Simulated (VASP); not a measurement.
## Whole or split: adsorption on wurtzite SiC(10-10)

Do small molecules bind whole or split on this face, and how strongly? Model: wurtzite SiC(10-10), 2 x 1, four double layers.

Method: PBE with D3(BJ); plane waves and PAW (Si, C), in the first sound run; inputs show where later runs differ, in VASP 6.6.1.

## (1) The starting structure

The cell holds 32 atoms: 16 Si and 16 C. Its edges and angles: a = 6.189 Å, b = 5.078 Å, c = 22.933 Å, α = 90.0°, β = 90.0°, γ = 90.0°. It derives from SiC. Vacuum lies along c.

## (2) Relax the state, PBE

State “clean”: the free atoms relax, with the lowest layers held.

Level: PBE with D3(BJ); plane waves and PAW (Si, C).

INCAR

```
SYSTEM = SiC
PREC = Normal
ENCUT = 400
EDIFF = 1E-05
NELM = 120
ISMEAR = 0
SIGMA = 0.05
LREAL = Auto
ALGO = Fast
GGA = PE
IVDW = 12
NBANDS = 88
LASPH = .TRUE.
LORBIT = 11
LWAVE = .FALSE.
LCHARG = .FALSE.
NCORE = 4
IBRION = 2
NSW = 90
ISIF = 2
EDIFFG = -0.04
POTIM = 0.4
MAXMIX = 40
IDIPOL = 3
LDIPOL = .TRUE.
DIPOL = 0.5 0.5 0.5
ISYM = 0
```

POSCAR

```
SiC
1.0
    6.1889120000      0.0000000000      0.0000000000
    0.0000000000      5.0782880000      0.0000000000
    0.0000000000      0.0000000000     22.9329250250
Si C
16 16
Selective dynamics
Direct
    0.0000000000      0.0000000000      0.3441903940  F F F
    0.0000000000      0.0000000000      0.5779048030  T T T
    0.5000000000      0.0000000000      0.3441903940  F F F
    0.5000000000      0.0000000000      0.5779048030  T T T
    0.2500000000      0.0000000000      0.4610475990  T T T
    0.2500000000      0.0000000000      0.6947620070  T T T
    0.7500000000      0.0000000000      0.4610475990  T T T
    0.7500000000      0.0000000000      0.6947620070  T T T
    0.0000000000      0.5000000000      0.4220951970  T T T
    0.0000000000      0.5000000000      0.6558096060  T T T
    0.5000000000      0.5000000000      0.4220951970  T T T
    0.5000000000      0.5000000000      0.6558096060  T T T
    0.2500000000      0.5000000000      0.3052379930  F F F
    0.2500000000      0.5000000000      0.5389524010  T T T
    0.7500000000      0.5000000000      0.3052379930  F F F
    0.7500000000      0.5000000000      0.5389524010  T T T
    0.0000000000      0.3770000000      0.3441903940  F F F
    0.0000000000      0.3770000000      0.5779048030  T T T
    0.5000000000      0.3770000000      0.3441903940  F F F
    0.5000000000      0.3770000000      0.5779048030  T T T
    0.2500000000      0.3770000000      0.4610475990  T T T
    0.2500000000      0.3770000000      0.6947620070  T T T
    0.7500000000      0.3770000000      0.4610475990  T T T
    0.7500000000      0.3770000000      0.6947620070  T T T
    0.0000000000      0.8770000000      0.4220951970  T T T
    0.0000000000      0.8770000000      0.6558096060  T T T
    0.5000000000      0.8770000000      0.4220951970  T T T
    0.5000000000      0.8770000000      0.6558096060  T T T
    0.2500000000      0.8770000000      0.3052379930  F F F
    0.2500000000      0.8770000000      0.5389524010  T T T
    0.7500000000      0.8770000000      0.3052379930  F F F
    0.7500000000      0.8770000000      0.5389524010  T T T
```

KPOINTS

```
Automatic mesh
0
Monkhorst-Pack
2 2 1
0 0 0
```

The projector-augmented-wave data sets are Si and C (PBE family, release 64).

Started as:

```sh
$ mpirun -np 4 vasp_std
```

The log of the run:

```text
[banner, memory and clock lines left out]
running    4 mpi-ranks, on    1 nodes
[...]
LDA part: xc-table for (Slater+PW92), standard interpolation
 POSCAR, INCAR and KPOINTS ok, starting setup
[...]
entering main loop
       N       E                     dE             d eps       ncg     rms          rms(c)
DAV:   1     0.645921106476E+03    0.64592E+03   -0.45373E+04   352   0.977E+02
DAV:   2    -0.160458716018E+03   -0.80638E+03   -0.75847E+03   464   0.233E+02
DAV:   3    -0.256455226223E+03   -0.95997E+02   -0.94201E+02   464   0.784E+01
DAV:   4    -0.261468470630E+03   -0.50132E+01   -0.50019E+01   496   0.191E+01
[...]
RMM:  21    -0.229527753007E+03   -0.43536E-04   -0.46499E-06   189   0.371E-03    0.201E-03
RMM:  22    -0.229527773180E+03   -0.20174E-04   -0.24436E-06   151   0.298E-03    0.609E-04
RMM:  23    -0.229527775160E+03   -0.19798E-05   -0.94918E-07   136   0.249E-03
   1 F= -.23734971E+03 E0= -.23734971E+03  d E =-.237350E+03
[... from here on, the cycles between the ionic steps are left out ...]
   2 F= -.23834647E+03 E0= -.23834647E+03  d E =-.996764E+00
   3 F= -.23838269E+03 E0= -.23838269E+03  d E =-.103299E+01
   5 F= -.23864385E+03 E0= -.23864385E+03  d E =-.261157E+00
   7 F= -.23869079E+03 E0= -.23869079E+03  d E =-.469378E-01
   9 F= -.23870959E+03 E0= -.23870959E+03  d E =-.188041E-01
  11 F= -.23871945E+03 E0= -.23871945E+03  d E =-.985885E-02
  13 F= -.23872720E+03 E0= -.23872720E+03  d E =-.775010E-02
  15 F= -.23873463E+03 E0= -.23873463E+03  d E =-.742420E-02
  17 F= -.23874466E+03 E0= -.23874466E+03  d E =-.100295E-01
  19 F= -.23875167E+03 E0= -.23875167E+03  d E =-.701458E-02
  21 F= -.23875373E+03 E0= -.23875373E+03  d E =-.205571E-02
  23 F= -.23875511E+03 E0= -.23875511E+03  d E =-.138863E-02
  24 F= -.23875559E+03 E0= -.23875559E+03  d E =-.474601E-03
 trial-energy change:   -0.000475  1 .order   -0.000508   -0.000737   -0.000280
 step:   1.3316(harm=  1.3316)  dis= 0.00313  next Energy=  -238.755708 (dE=-0.594E-03)
 reached required accuracy - stopping structural energy minimisation
```

Elapsed: 7 min, on 4 MPI ranks of Intel Xeon Platinum 8259CL at 2.50GHz (Skylake/Cascade Lake), shared host; peak memory 0.82 GiB.

The logs omit lines about the potential files and the build; timing stands in the text.

OUTCAR, selected parts (step 2):

```text
 Edisp (eV)   -7.91903

 Edisp (eV)   -7.92020

  Total      -5.11829   -17.13375    -8.00225     0.00001    -0.60376     0.00000
  in kB     -11.37744   -38.08657   -17.78819     0.00003    -1.34211     0.00001
  external pressure =      -22.42 kB  Pullay stress =        0.00 kB

 POSITION                                       TOTAL-FORCE (eV/Angst)
 -----------------------------------------------------------------------------------
      0.00000      0.00000      7.89329         0.000003     -0.496040     -2.163111
      0.00000      0.05130     13.19689         0.000001      0.001264      0.006667
      3.09446      0.00000      7.89329        -0.000002     -0.496040     -2.163114
      3.09446      0.05130     13.19689        -0.000004      0.001267      0.006667
      1.54723      0.05175     10.55662        -0.000003     -0.024348      0.001301
      1.54723      0.12760     15.62363         0.000018      0.027539     -0.005227
      4.64168      0.05175     10.55663         0.000003     -0.024353      0.001289
      4.64168      0.12760     15.62363        -0.000005      0.027601     -0.005223
      6.18891      2.60255      9.66665         0.000009      0.006298      0.008029
      6.18891      2.50716     15.04741         0.000010      0.034214      0.007459
      3.09446      2.60255      9.66665        -0.000011      0.006301      0.008030
      3.09446      2.50716     15.04741        -0.000014      0.034282      0.007433
      1.54723      2.53914      7.00000        -0.000001      2.317707      1.665765
      1.54723      2.57172     12.32731         0.000014     -0.007721      0.002706
[...]
-----------------------------------------------------------------------------------
    total drift:                               -0.000003     -0.035365      0.075110

  FREE ENERGIE OF THE ION-ELECTRON SYSTEM (eV)
  ---------------------------------------------------
  free  energy   TOTEN  =      -238.7555886025 eV

  energy  without entropy=     -238.7555886025  energy(sigma->0) =     -238.75558860

 reached required accuracy - stopping structural energy minimisation

[... 3 further parts left out ...]
[key lines of the parts left out:]
E-fermi :   1.0251
```

Read from the output:

| Item | Value |
| --- | --- |
| energy(sigma→0) of the program | -238.7556 eV |
| ionic steps | 24 |

## (3) Potential of the state, PBE

State “clean”: a tighter run that also writes the potential.

Level: PBE with D3(BJ); plane waves and PAW (Si, C).

INCAR

```
SYSTEM = SiC
PREC = Normal
ENCUT = 400
EDIFF = 1E-06
NELM = 120
ISMEAR = 0
SIGMA = 0.05
LREAL = Auto
ALGO = Fast
GGA = PE
IVDW = 12
NBANDS = 88
LASPH = .TRUE.
LORBIT = 11
LWAVE = .FALSE.
LCHARG = .TRUE.
NCORE = 4
IDIPOL = 3
LDIPOL = .TRUE.
DIPOL = 0.5 0.5 0.498
LVHAR = .TRUE.
LVACPOTAV = .TRUE.
NEDOS = 1500
```

POSCAR

```
SiC
1.0
    6.1889120000      0.0000000000      0.0000000000
    0.0000000000      5.0782880000      0.0000000000
    0.0000000000      0.0000000000     22.9329250250
Si C
16 16
Selective dynamics
Direct
    0.0000000000      0.0000000000      0.3441903940  F F F
    0.0000000240      0.0101018626      0.5754559487  T T T
    0.5000000000      0.0000000000      0.3441903940  F F F
    0.5000000296      0.0101018856      0.5754559922  T T T
    0.2500000268      0.0101898831      0.4603261430  T T T
    0.2499998351      0.0251260594      0.6812748810  T T T
    0.7499999767      0.0101898386      0.4603261600  T T T
    0.7500000646      0.0251258627      0.6812749095  T T T
    0.9999999677      0.5124855205      0.4215183129  T T T
    0.9999998895      0.4937018482      0.6561487292  T T T
    0.5000000459      0.5124855294      0.4215183077  T T T
    0.5000001093      0.4937015224      0.6561487943  T T T
    0.2500000000      0.5000000000      0.3052379930  F F F
    0.2499999609      0.5064143897      0.5375374363  T T T
    0.7500000000      0.5000000000      0.3052379930  F F F
    0.7500000724      0.5064144539      0.5375373928  T T T
    0.0000000000      0.3770000000      0.3441903940  F F F
    0.9999999658      0.3828174036      0.5755015672  T T T
    0.5000000000      0.3770000000      0.3441903940  F F F
    0.5000000694      0.3828174507      0.5755015746  T T T
    0.2500000144      0.3841463046      0.4594637239  T T T
    0.2499999967      0.3661721925      0.6878267259  T T T
    0.7499999800      0.3841462099      0.4594637227  T T T
    0.7499999753      0.3661724055      0.6878268172  T T T
    0.0000000328      0.8837229250      0.4227668485  T T T
    0.9999999174      0.8666934930      0.6551950418  T T T
    0.4999999578      0.8837229566      0.4227668457  T T T
    0.5000000577      0.8666938736      0.6551951240  T T T
    0.2500000000      0.8770000000      0.3052379930  F F F
    0.2500000790      0.8818462425      0.5380576655  T T T
    0.7500000000      0.8770000000      0.3052379930  F F F
    0.7499999651      0.8818462278      0.5380576792  T T T
```

KPOINTS is that of step 2.

Started as:

```sh
$ mpirun -np 4 vasp_std
```

The log of the run:

```text
[... set-up lines as in an earlier step ...]
 entering main loop
       N       E                     dE             d eps       ncg     rms          rms(c)
DAV:   1     0.636234660141E+03    0.63623E+03   -0.45028E+04   176   0.972E+02
DAV:   2    -0.170511649685E+03   -0.80675E+03   -0.77128E+03   240   0.235E+02
DAV:   3    -0.259367172108E+03   -0.88856E+02   -0.87639E+02   224   0.767E+01
DAV:   4    -0.263763978182E+03   -0.43968E+01   -0.43845E+01   256   0.184E+01
[...]
RMM:  22    -0.230835412405E+03   -0.80049E-05   -0.97617E-07   155   0.196E-03    0.548E-04
RMM:  23    -0.230835414862E+03   -0.24570E-05   -0.27202E-07   131   0.121E-03    0.218E-04
RMM:  24    -0.230835415633E+03   -0.77066E-06   -0.14680E-07   103   0.856E-04
 -----------------------------------------------------------------------------
|                                                                             |
|           W    W    AA    RRRRR   N    N  II  N    N   GGGG   !!!           |
|           W    W   A  A   R    R  NN   N  II  NN   N  G    G  !!!           |
|           W    W  A    A  R    R  N N  N  II  N N  N  G       !!!           |
|           W WW W  AAAAAA  RRRRR   N  N N  II  N  N N  G  GGG   !            |
|           WW  WW  A    A  R   R   N   NN  II  N   NN  G    G                |
|           W    W  A    A  R    R  N    N  II  N    N   GGGG   !!!           |
|                                                                             |
|     Did not find any points to average over, which means that no vacuum     |
|     field-free region was found. Please increase the size of  your cell     |
|     in the dimension of the dipole correction to obtain accurate            |
|     workfunction values.                                                    |
|                                                                             |
 -----------------------------------------------------------------------------

   1 F= -.23875561E+03 E0= -.23875561E+03  d E =-.900055E-11
```

It took 29 s on 4 MPI ranks; peak memory 0.77 GiB.

Parts of OUTCAR (step 3):

```text
  LATTYP: Found a simple orthorhombic cell.
 ALAT       =     5.0782880000
 B/A-ratio  =     1.2187004754
 C/A-ratio  =     4.5158772061

 Subroutine GETGRP returns: Found  2 space group operations
 (whereof  2 operations were pure point group operations)

The static configuration has the point symmetry C_1h.

 Found      1 irreducible k-points:

   k-points           NKPTS =      1   k-points in BZ     NKDIM =      1   number of bands    NBANDS=     88

   dimension x,y,z NGX =    30 NGY =   28 NGZ =  112
   dimension x,y,z NGXF=    60 NGYF=   56 NGZF=  224

   ENCUT  =  400.0 eV  29.40 Ry    5.42 a.u.  10.09  8.28 37.40*2*pi/ulx,y,z

   NELECT =     128.0000    total number of electrons

 dipolmoment           0.000000      0.000000     -0.027033 electrons x Angstroem

 E-fermi :   1.0016

 k-point     1 :       0.2500    0.2500    0.0000
  band No.  band energies     occupation
    ...
     60      -0.0085      2.00000
     61       0.2316      2.00000
     62       0.4932      2.00000
     63       0.5976      2.00000
     64       0.7678      2.00000
     65       2.0777      0.00000
     66       2.3944      0.00000
     67       2.7531      0.00000
     68       3.3863      0.00000
     69       4.2995      0.00000
    ...

 Edisp (eV)   -7.92020

  Total      -5.11909   -17.13574    -7.99907     0.00000    -0.60507     0.00000
  in kB     -11.37921   -38.09100   -17.78113     0.00000    -1.34500     0.00000
  external pressure =      -22.42 kB  Pullay stress =        0.00 kB

 POSITION                                       TOTAL-FORCE (eV/Angst)
 -----------------------------------------------------------------------------------
      0.00000      0.00000      7.89329         0.000000     -0.496188     -2.163331
      0.00000      0.05130     13.19689         0.000000      0.001518      0.005524
      3.09446      0.00000      7.89329         0.000000     -0.496188     -2.163331
      3.09446      0.05130     13.19689         0.000000      0.001518      0.005524
      1.54723      0.05175     10.55662         0.000000     -0.024425      0.001146
      1.54723      0.12760     15.62363         0.000000      0.027921     -0.005413
      4.64168      0.05175     10.55663         0.000000     -0.024425      0.001146
      4.64168      0.12760     15.62363         0.000000      0.027921     -0.005413
      6.18891      2.60255      9.66665         0.000000      0.006226      0.007996
      6.18891      2.50716     15.04741         0.000000      0.034073      0.006370
      3.09446      2.60255      9.66665         0.000000      0.006226      0.007996
      3.09446      2.50716     15.04741         0.000000      0.034073      0.006370
      1.54723      2.53914      7.00000         0.000000      2.317700      1.665754
      1.54723      2.57172     12.32731         0.000000     -0.007867      0.001986
      4.64168      2.53914      7.00000         0.000000      2.317700      1.665754
      4.64168      2.57172     12.32730         0.000000     -0.007867      0.001986
      0.00000      1.91451      7.89329         0.000000     -0.436472     -0.904897
      6.18891      1.94406     13.19793         0.000000      0.007213      0.011346
      3.09446      1.91451      7.89329         0.000000     -0.436472     -0.904897
      3.09446      1.94406     13.19793         0.000000      0.007213      0.011346
      1.54723      1.95081     10.53685         0.000000     -0.019988      0.010882
      1.54723      1.85953     15.77388         0.000000      0.005544     -0.023508
      4.64168      1.95081     10.53685         0.000000     -0.019988      0.010882
      4.64168      1.85953     15.77388         0.000000      0.005544     -0.023508
      0.00000      4.48780      9.69528         0.000000      0.008320      0.009277
      6.18891      4.40132     15.02554         0.000000      0.016898     -0.011511
      3.09446      4.48780      9.69528         0.000000      0.008320      0.009277
      3.09446      4.40132     15.02554         0.000000      0.016898     -0.011511
      1.54723      4.45366      7.00000         0.000000     -1.436786      1.383949
      1.54723      4.47827     12.33924         0.000000     -0.003687      0.004432
      4.64168      4.45366      7.00000         0.000000     -1.436786      1.383949
      4.64168      4.47827     12.33924        -0.000000     -0.003687      0.004432
 -----------------------------------------------------------------------------------
    total drift:                               -0.000041     -0.032540      0.075563

  FREE ENERGIE OF THE ION-ELECTRON SYSTEM (eV)
  ---------------------------------------------------
  free  energy   TOTEN  =      -238.7556131205 eV

  energy  without entropy=     -238.7556131205  energy(sigma->0) =     -238.75561312

 vacuum level on the upper side and lower side of the slab         6.309         6.464

 total charge
# of ion       s       p       d       tot
------------------------------------------
    1        0.709   0.939   0.000   1.648
    2        0.712   0.942   0.000   1.654
    3        0.709   0.939   0.000   1.648
    4        0.712   0.942   0.000   1.654
    5        0.710   0.961   0.000   1.671
    6        0.748   0.978   0.000   1.726
    7        0.710   0.961   0.000   1.671
    8        0.748   0.978   0.000   1.726
    9        0.713   0.952   0.000   1.666
   10        0.708   0.968   0.000   1.676
   11        0.713   0.952   0.000   1.666
   12        0.708   0.968   0.000   1.676
   13        0.742   0.868   0.000   1.610
   14        0.711   0.961   0.000   1.672
   15        0.742   0.868   0.000   1.610
   16        0.711   0.961   0.000   1.672
   17        0.850   1.662   0.000   2.511
   18        0.844   1.693   0.000   2.537
   19        0.850   1.662   0.000   2.511
   20        0.844   1.693   0.000   2.537
   21        0.841   1.698   0.000   2.540
   22        0.861   1.671   0.000   2.532
   23        0.841   1.698   0.000   2.540
   24        0.861   1.671   0.000   2.532
   25        0.846   1.703   0.000   2.548
   26        0.849   1.689   0.000   2.538
   27        0.846   1.703   0.000   2.548
   28        0.849   1.689   0.000   2.538
   29        0.852   1.535   0.000   2.388
   30        0.842   1.697   0.000   2.539
   31        0.852   1.535   0.000   2.388
   32        0.842   1.697   0.000   2.539
--------------------------------------------------
tot         25.077  41.836   0.000  66.912

[... 1 part as in an earlier step ...]

[... 3 further parts left out ...]
```

This run gave:

```
energy(sigma→0) of the program : -238.7556 eV
```

(Continued in part 2 of 3.)

[Lines on the potential files, build, host, timing and source positions are cut from VASP's logs without a mark.]

[Logs are printed without paths, hosts, clocks, repeated set-up lines and the standing remarks that a program may print on its own settings, such as how far it seeks lower states.]

[Hosts, paths, dates, database ids (printed as entryN), source tags and the programs' standing remarks are cut or masked in the printed files.]

[In band tables of VASP the shares of atoms and orbitals are scaled to a sum of 1 inside the atoms' spheres.]
